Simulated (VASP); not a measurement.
The cell holds one MgSe (rock salt) (100) slab, with vacuum along c, ions free to move until forces fall under 0.03 eV/Å, no reconstruction beyond this cell, dipole correction on. Ionisation potential and electron affinity count from the cell's own band edges, surface states included.

```yaml
crystal:
  lattice:
    - [3.89196, 0.00000, 0.00000]
    - [0.00000, 3.89196, 0.00000]
    - [0.00000, 0.00000, 26.12918]
  atoms:
    - { symbol: Mg, position: [0.00000, 0.50000, 0.34912] }
    - { symbol: Mg, position: [0.50000, 0.00000, 0.44230] }
    - { symbol: Mg, position: [0.00000, 0.50000, 0.55770] }
    - { symbol: Mg, position: [0.50000, 0.00000, 0.65088] }
    - { symbol: Se, position: [0.00000, 0.50000, 0.44973] }
    - { symbol: Se, position: [0.50000, 0.00000, 0.33755] }
    - { symbol: Se, position: [0.00000, 0.50000, 0.66245] }
    - { symbol: Se, position: [0.50000, 0.00000, 0.55027] }
```

All values below come from PBE GGA, VASP's PBE PAW potentials (set 64) (plane waves; VASP). Settings: 400 eV cut-off, 5×5×1 Γ-centred mesh, Gaussian smearing of 0.050 eV, potentials Mg Se.

Slab and bulk use different k-meshes, so the surface energy is good to a few per cent at best.

```
Item                     Result
--------------------  ---------
surface energy        0.32 J/m²
ionisation potential    5.41 eV
electron affinity       3.17 eV
```

The cell is a thin slab with vacuum, built from MgSe (rock salt): (100) face.
